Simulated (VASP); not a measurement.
All values below come from PBEsol GGA, VASP's PBE PAW potentials (set 64) (plane waves; VASP 6.6.1).

VASP input:

KPOINTS:
```
k-points along high-symmetry lines
30
Line-mode
Reciprocal
  0.000000   0.000000   0.000000 ! GAMMA
  0.500000   0.000000   0.000000 ! M

  0.500000   0.000000   0.000000 ! M
  0.333333   0.333333   0.000000 ! K

  0.333333   0.333333   0.000000 ! K
  0.000000   0.000000   0.000000 ! GAMMA
```

### POSCAR
```
P
3.8742940
  1.0000000081   0.0000000193   0.0000000000
 -0.4999998524   0.8660253219   0.0000000000
  0.0000000000   0.0000000000   3.7799941412
P
2
Cartesian
  0.0000000000   0.0000000000   1.8899970706
  0.5000005546   0.2886748315   1.8899970706
```

### INCAR
```
SYSTEM = P
PREC = Accurate; ENCUT = 400; LREAL = .False.
LASPH = .True.; ICHARG = 11
EDIFF = 1E-7; NELM = 100; ALGO = Normal
ISMEAR = 0; SIGMA = 0.05
GGA = PS
LWAVE = .False.; LCHARG = .False.; LORBIT = 11
```

POTCAR, in this order: P (PBE.64 set). Program: vasp_std. Read from the step before: CHGCAR.

Output of the run:

OSZICAR:
```
       N       E                     dE             d eps       ncg     rms          rms(c)
DAV:   1     0.512180315729E+02    0.51218E+02   -0.28032E+03  1620   0.603E+02
DAV:   2    -0.538197010436E+01   -0.56600E+02   -0.53084E+02  2541   0.107E+02
DAV:   3    -0.989433296120E+01   -0.45124E+01   -0.44634E+01  2244   0.412E+01
DAV:   4    -0.996578068190E+01   -0.71448E-01   -0.71028E-01  2689   0.554E+00
DAV:   5    -0.996643379867E+01   -0.65312E-03   -0.65288E-03  2519   0.354E-01
DAV:   6    -0.996643718735E+01   -0.33887E-05   -0.33884E-05  2629   0.277E-02
DAV:   7    -0.996643721320E+01   -0.25842E-07   -0.25546E-07  2513   0.226E-03
   1 F= -.99664372E+01 E0= -.99649474E+01  d E =-.297966E-02
```

OUTCAR:
```
 val. band max:       -3.1444572973   @ k =   0.5000   0.0000   0.0000

 cond. band min:      -3.1252281518   @ k =   0.4828   0.0000   0.0000



 k-point     1 :       0.0000    0.0000    0.0000
  band No.  band energies     occupation
      1     -16.9019      2.00000
      2      -6.8699      2.00000
      3      -6.8698      2.00000
      4      -6.8110      2.00000
      5      -6.0661      2.00000
      6      -1.5733      0.00000
      7      -1.5732      0.00000
      8       0.8252      0.00000
      9       0.9460      0.00000

 k-point     2 :       0.0172    0.0000    0.0000
  band No.  band energies     occupation
      1     -16.8987      2.00000
      2      -6.9630      2.00000
      3      -6.8746      2.00000
      4      -6.8079      2.00000
      5      -5.9751      2.00000
      6      -1.5744      0.00000
      7      -1.5618      0.00000
      8       0.8291      0.00000
      9       0.9325      0.00000

 k-point     3 :       0.0345    0.0000    0.0000
  band No.  band energies     occupation
      1     -16.8891      2.00000
      2      -7.1725      2.00000
      3      -6.8887      2.00000
      4      -6.7985      2.00000
      5      -5.7725      2.00000
      6      -1.5775      0.00000
      7      -1.5276      0.00000
      8       0.8407      0.00000
      9       0.8923      0.00000

 k-point     4 :       0.0517    0.0000    0.0000
  band No.  band energies     occupation
      1     -16.8731      2.00000
      2      -7.4247      2.00000
      3      -6.9118      2.00000
      4      -6.7830      2.00000
      5      -5.5327      2.00000
      6      -1.5810      0.00000
      7      -1.4711      0.00000
      8       0.8265      0.00000
      9       0.8600      0.00000

 k-point     5 :       0.0690    0.0000    0.0000
  band No.  band energies     occupation
      1     -16.8506      2.00000
      2      -7.6930      2.00000
      3      -6.9432      2.00000
      4      -6.7613      2.00000
...
```

The density is held fixed in this step, so its total energy and stress have no physical meaning. The cell holds a wide vacuum, so values per volume refer to the whole cell.

The cell is a hypothetical, flat honeycomb sheet of phosphorus with vacuum, run without spin polarization. It is a metal: the "val. band max" and "cond. band min" above are only the highest filled and lowest empty levels among the sampled k-points, and their difference is no band gap.
